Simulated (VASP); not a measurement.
# Zr3Co2Si4O6 (an interface model) in VASP: relaxation of the atoms with LDA

Aim: the relaxation of the atoms of Zr3Co2Si4O6 (an interface model) with LDA.

All numbers are computed with VASP 6.6.1; they aren't measurements. Logs are shortened: lines on timing, memory, paths and dates and some standing lists are left out, and cuts for length are marked.

### 1 The structure

The cell holds a interface, 15 atoms: a = 3.557 Å, b = 3.557 Å, c = 25.852 Å, α = 90.00°, β = 90.00°, γ = 120.00°.

The cell was built by a generator and needn't be a form met in nature.

### 2 Relaxation of the atoms, LDA

Contents of INCAR:

```
PREC     = Accurate       # precision mode
ENCUT    = 520            # plane-wave cutoff, eV
EDIFF    = 1E-6           # SCF threshold, eV
ISMEAR   = 1              # smearing method
SIGMA    = 0.1            # smearing width, eV
LREAL    = F              # projectors in reciprocal space
LASPH    = T              # aspherical terms in the spheres
NELM     = 120            # most SCF steps
ALGO     = Normal         # electronic algorithm
ISIF     = 2              # what is computed and relaxed
LWAVE    = F              # write WAVECAR
LCHARG   = F              # write CHGCAR
LDIPOL   = T            
IDIPOL   = 3            
DIPOL    = 0.5 0.5 0.493
IBRION   = 2              # ionic algorithm
NSW      = 90             # ionic steps
EDIFFG   = -0.02          # ionic threshold
KPAR     = 4
```

Contents of KPOINTS:

```
regular mesh
0
Gamma
  11 11 1
```

Contents of POSCAR:

```
Zr3Co2Si4O6
1.0
    3.5568744100      0.0000000000      0.0000000000
   -1.7784372000      3.0803435300      0.0000000000
    0.0000000000      0.0000000000     25.8518045800
O Zr Si Co
6 3 4 2
Direct
    1.0000000000      0.0000000000      0.2320921100
    0.3333330000      0.6666670000      0.2882624600
    0.6666670000      0.3333330000      0.3444289700
    1.0000000000      1.0000000000      0.4005993200
    0.3333330000      0.6666670000      0.4567696600
    0.6666670000      0.3333330000      0.5129400100
    0.6666670000      0.3333330000      0.2601772900
    0.3333330000      0.6666670000      0.3725141400
    0.0000000000      0.0000000000      0.4848548400
    0.6666670000      0.3333330000      0.5806335400
    0.0000000000      1.0000000000      0.6430596000
    0.3333340000      0.6666660000      0.7054818300
    0.6666670000      0.3333330000      0.7679078900
    0.3333340000      0.6666660000      0.6118484900
    0.0000000000      1.0000000000      0.7366967700
```

Potentials or basis: VASP PAW LDA potentials, release 64 (O, Zr_sv, Si, Co).

Launch:

```console
$ cat potpaw_LDA.64/O/POTCAR potpaw_LDA.64/Zr_sv/POTCAR potpaw_LDA.64/Si/POTCAR potpaw_LDA.64/Co/POTCAR > POTCAR
$ mpirun -np 4 vasp_std > vasp.out
```

OUTCAR:

```text
PREC = Accurate
   ENCUT = 520
   EDIFF = 1E-6
   ISMEAR = 1
   LREAL = F
   LASPH = T
   NELM = 120
   ISIF = 2
   IBRION = 2
   NSW = 90
   EDIFFG = -0.02

 ion  position               nearest neighbor table
   1  0.000  0.000  0.232-   7 2.18   7 2.18   7 2.18
   2  0.333  0.667  0.288-   8 2.18   7 2.18   7 2.18   7 2.18
   3  0.667  0.333  0.344-   7 2.18   8 2.18   8 2.18   8 2.18
   4  0.000  0.000  0.401-   8 2.18   8 2.18   8 2.18   9 2.18
   5  0.333  0.667  0.457-   9 2.18   9 2.18   9 2.18   8 2.18
   6  0.667  0.333  0.513-  10 1.75   9 2.18   9 2.18   9 2.18
   7  0.667  0.333  0.260-   3 2.18   2 2.18   2 2.18   1 2.18   1 2.18   1 2.18   2 2.18   8 3.56
                             8 3.56   8 3.56
   8  0.333  0.667  0.373-   2 2.18   3 2.18   3 2.18   4 2.18   4 2.18   4 2.18   3 2.18   5 2.18
                             7 3.56   7 3.56   7 3.56   9 3.56   9 3.56   9 3.56
   9  0.000  0.000  0.485-   6 2.18   5 2.18   6 2.18   6 2.18   5 2.18   5 2.18   4 2.18  10 3.22
                            10 3.22  10 3.22   8 3.56   8 3.56   8 3.56
  10  0.667  0.333  0.581-   6 1.75  14 2.21  14 2.21  14 2.21  11 2.61  11 2.61  11 2.61   9 3.22
                             9 3.22   9 3.22
  11  0.000  0.000  0.643-  14 2.21  14 2.21  14 2.21  15 2.42  12 2.61  12 2.61  12 2.61  10 2.61
                            10 2.61  10 2.61
  12  0.333  0.667  0.705-  15 2.21  15 2.21  15 2.21  14 2.42  11 2.61  11 2.61  11 2.61  13 2.61
                            13 2.61  13 2.61
  13  0.667  0.333  0.768-  15 2.21  15 2.21  15 2.21  12 2.61  12 2.61  12 2.61
  14  0.333  0.667  0.612-  11 2.21  11 2.21  11 2.21  10 2.21  10 2.21  10 2.21  12 2.42
  15  0.000  0.000  0.737-  13 2.21  13 2.21  13 2.21  12 2.21  12 2.21  12 2.21  11 2.42

  LATTYP: Found a hexagonal cell.
 ALAT       =     3.5568744100
 C/A-ratio  =     7.2681240888

  Lattice vectors:

 A1 = (   3.5568744100,   0.0000000000,   0.0000000000)
 A2 = (  -1.7784372000,   3.0803435300,   0.0000000000)
 A3 = (   0.0000000000,   0.0000000000,  25.8518045800)

Analysis of symmetry for initial positions (statically):
=====================================================================
 Subroutine PRICEL returns:
 Original cell was already a primitive cell.

 Routine SETGRP: Setting up the symmetry group for a
 hexagonal supercell.

 Subroutine GETGRP returns: Found  6 space group operations
 (whereof  6 operations were pure point group operations)
 out of a pool of 24 trial point group operations.

The static configuration has the point symmetry C_3v.

Analysis of symmetry for dynamics (positions and initial velocities):
=====================================================================
 Subroutine PRICEL returns:
 Original cell was already a primitive cell.
[... 161 lines left out ...]
 maximum number of plane-waves:      7729
 NGX is ok and might be reduce to    28
   NGX = 13   NGY = 13   NGZ = 97

 dipolmoment           0.000000      0.000000     -0.062131 electrons x Angstroem

--------------------------------------- Ionic step        1  -------------------------------------------

 number of electron     105.9999994 magnetization

 Free energy of the ion-electron system (eV)
  ---------------------------------------------------
  ext. energy  EPLUGINS =         0.00000000
  ---------------------------------------------------
  free energy    TOTEN  =      -133.95630484 eV

  energy without entropy =     -133.95804792  energy(sigma->0) =     -133.95688587

------------------------ aborting loop because EDIFF is reached ----------------------------------------

  FORCE on cell =-STRESS in cart. coord.  units (eV):
  Direction    XX          YY          ZZ          XY          YZ          ZX
  --------------------------------------------------------------------------------------
  -------------------------------------------------------------------------------------
  Total        2.4847488      2.4847487     -1.6106244      0.0000000     -0.0000000      0.0000000
  in kB       14.0551191     14.0551185     -9.1105860      0.0000000     -0.0000000      0.0000000
  external PRESSURE =       6.3332172 kB  Pullay stress =       0.0000000 kB
[... 128 lines left out ...]
  FREE ENERGIE OF THE ION-ELECTRON SYSTEM (eV)
  ---------------------------------------------------
  free  energy   TOTEN  =      -134.1284256522 eV

  energy  without entropy=     -134.1291248242  energy(sigma->0) =     -134.12865871

[... ionic steps 4 to 11 ...]

--------------------------------------- Ionic step       12  -------------------------------------------

 number of electron     105.9999986 magnetization

------------------------ aborting loop because EDIFF is reached ----------------------------------------
[... 93 lines left out ...]
--------------------------------------- Ionic step       14  -------------------------------------------

 number of electron     105.9999986 magnetization

 dipolmoment           0.000000      0.000000      0.076461 electrons x Angstroem

 Free energy of the ion-electron system (eV)
  ---------------------------------------------------
  ext. energy  EPLUGINS =         0.00000000
  ---------------------------------------------------
  free energy    TOTEN  =      -134.16521118 eV

  energy without entropy =     -134.16578951  energy(sigma->0) =     -134.16540395

 E-fermi :   4.6590     XC(G=0):  -8.0081

 val. band max:        4.4773643120   @ k =   0.1818  -0.0000   0.0000
 cond. band min:       4.6671536438   @ k =   0.0909   0.0909   0.0000
 fundamental gap:      0.1897893318
 Fermi energy:         4.6590128495

 k-point     1 :       0.0000    0.0000    0.0000
  band No.  band energies     occupation
      1     -46.3736      2.00000
      2     -46.3187      2.00000
      3     -46.2705      2.00000
      4     -25.0979      2.00000
      5     -24.7387      2.00000
      6     -24.4557      2.00000
[... 1045 lines left out ...]
     62       6.1764     -0.00000
     63       6.7268      0.00000

------------------------ aborting loop because EDIFF is reached ----------------------------------------

 vacuum level on the upper side and lower side of the slab       (xc-potential included)         0.429        -0.787

  FORCE on cell =-STRESS in cart. coord.  units (eV):
  Direction    XX          YY          ZZ          XY          YZ          ZX
  --------------------------------------------------------------------------------------
  -------------------------------------------------------------------------------------
  Total        1.9089351      1.9089350     -0.1488004      0.0000000     -0.0000000      0.0000000
  in kB       10.7979970     10.7979965     -0.8416979      0.0000000     -0.0000000      0.0000000
  external PRESSURE =       6.9180985 kB  Pullay stress =       0.0000000 kB
[... 30 lines left out ...]
  FREE ENERGIE OF THE ION-ELECTRON SYSTEM (eV)
  ---------------------------------------------------
  free  energy   TOTEN  =      -134.1652111766 eV

  energy  without entropy=     -134.1657895106  energy(sigma->0) =     -134.16540395

 reached required accuracy - stopping structural energy minimisation

 vacuum level on the upper side and lower side of the slab         9.398         8.157
```

It took 16 min on 4 MPI ranks of AMD EPYC 9R45 (Zen 5), shared host; peak memory 0.49 GiB.

What came out:

| Item | Value |
| --- | --- |
| Free energy | -134.1652 eV |
| Energy gained by relaxing | 13.9 meV/atom |
| Ionic steps | 14 |
| Largest force after relaxing | 0.012 eV/Å |
| Band gap on the k mesh | none (metal or under the smearing width) |

Forces in eV/Å, atoms in the order of the input:
```
O    0.000  0.000  0.006
O    0.000  0.000 -0.007
O    0.000  0.000  0.012
O    0.000  0.000 -0.005
O    0.000  0.000 -0.003
O    0.000  0.000  0.006
Zr   0.000  0.000  0.001
Zr   0.000  0.000 -0.006
Zr   0.000  0.000  0.002
Si   0.000  0.000 -0.008
Si   0.000  0.000 -0.004
Si   0.000  0.000  0.000
Si   0.000  0.000  0.003
Co   0.000  0.000 -0.003
Co   0.000  0.000  0.006
```

Step by step:
| step | energy change (eV) | largest force (eV/Å) | pressure (GPa) |
| --- | --- | --- | --- |
| 1 | 0.0000 | 1.3068 | 0.63 |
| 2 | -0.1709 | 0.6012 | 0.47 |
| 3 | -0.1721 | 0.6589 | 0.49 |
| 4 | -0.2008 | 0.2779 | 0.42 |
| 5 | -0.2029 | 0.1560 | 0.43 |
| 6 | -0.2066 | 0.0911 | 0.50 |
| 7 | -0.2073 | 0.1021 | 0.54 |
| 8 | -0.2083 | 0.0486 | 0.58 |
| 9 | -0.2085 | 0.0380 | 0.62 |
| 10 | -0.2087 | 0.0363 | 0.65 |
| 11 | -0.2087 | 0.0456 | 0.65 |
| 12 | -0.2088 | 0.0253 | 0.66 |
| 13 | -0.2089 | 0.0206 | 0.68 |
| 14 | -0.2089 | 0.0122 | 0.69 |

Final structure:
```cif
data_structure
_symmetry_space_group_name_H-M 'P 1'
_symmetry_Int_Tables_number 1
_cell_length_a 3.5569
_cell_length_b 3.5569
_cell_length_c 25.8518
_cell_angle_alpha 90.000
_cell_angle_beta 90.000
_cell_angle_gamma 120.000
_cell_volume 283.24
loop_
_atom_site_label
_atom_site_type_symbol
_atom_site_fract_x
_atom_site_fract_y
_atom_site_fract_z
_atom_site_occupancy
O1 O 0.00000 0.00000 0.23165 1
O2 O 0.33333 0.66667 0.28979 1
O3 O 0.66667 0.33333 0.34407 1
O4 O 0.00000 0.00000 0.40100 1
O5 O 0.33333 0.66667 0.45600 1
O6 O 0.66667 0.33333 0.50970 1
Zr1 Zr 0.66667 0.33333 0.26166 1
Zr2 Zr 0.33333 0.66667 0.37247 1
Zr3 Zr 0.00000 0.00000 0.48407 1
Si1 Si 0.66667 0.33333 0.58050 1
Si2 Si 0.00000 0.00000 0.64749 1
Si3 Si 0.33333 0.66667 0.70247 1
Si4 Si 0.66667 0.33333 0.76735 1
Co1 Co 0.33333 0.66667 0.61258 1
Co2 Co 0.00000 0.00000 0.73747 1
```

Caveat: the run has no spin polarisation; semilocal functionals often make such compounds metallic where correlation or magnetic order opens a gap, which also shifts bond lengths. With open d or f shells a metallic result of LDA can be an artefact of self-interaction; +U or a hybrid may open a gap.
